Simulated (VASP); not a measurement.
VASP runs on Nb2C share one base input (PBE GGA, plane waves, VASP's PBE PAW potentials (set 64)) and change the settings named in each case.

File POSCAR:
```
Nb2C
3.039370
  1.0000000000   0.0000000000   0.0000000000
 -0.5000000000   0.8660251960   0.0000000000
  0.0000000000   0.0000000000   5.4192760342
C Nb
1 2
Cart
  0.0000000000   0.0000000000   2.7096380171
 -0.0000005000   0.5773504193   3.1161650088
  0.5000005000   0.2886747767   2.3031110254
```

File KPOINTS:
```
Automatic mesh
0
Gamma
12 12 1
0 0 0
```

INCAR:
```
LMAXMIX  =  4   # l cut-off of mixed one-centre charges
PREC  =  Accurate
GGA  =  PE
LREAL  =  .FALSE.
EDIFF  =  1E-6   # SCF stop (eV)
LASPH  =  .TRUE.   # aspherical one-centre terms
NELM  =  100   # most electronic steps
ISIF  =  2
ENCUT  =  400   # plane-wave cut-off (eV)
ALGO  =  Normal
ISMEAR  =  -1   # Fermi-Dirac
SYSTEM  =  Nb2C
LCHARG  =  .FALSE.
LWAVE  =  .FALSE.
SIGMA  =  0.1   # width (eV)
```

POTCAR, in this order: C Nb_sv (PBE.64 set). Program: vasp_std.

```tsv
change	E(σ→0) (eV/atom)	largest force (eV/Å)	−TS (eV)
base run	-9.5381	0.441	-0.0949
GGA = PS	-10.1603	0.878	-0.0945
GGA_COMPAT = .FALSE., LNONCOLLINEAR = .TRUE., LSORBIT = .TRUE., MAGMOM = 0.0 0.0 0.0 0.0 0.0 0.0 0.0 0.0 0.0, program vasp_ncl	-9.5964	0.440	-0.0949
KPOINTS 2×2×1 Γ-centred mesh	-9.3396	0.777	-0.1959
```
 Energies of different potentials or functionals have different zeros.  The cell holds a wide vacuum, so values per volume refer to the whole cell.

Left out are runs that ran out of time, are held back, or changed the cell or the kind of run, fixed moments of cells without a moment, rows past the twelfth, gaps on odd meshes, pressures of charged cells and columns that move by less than the noise.

The cell is a sheet or thin cut with vacuum, built from a generated structure.
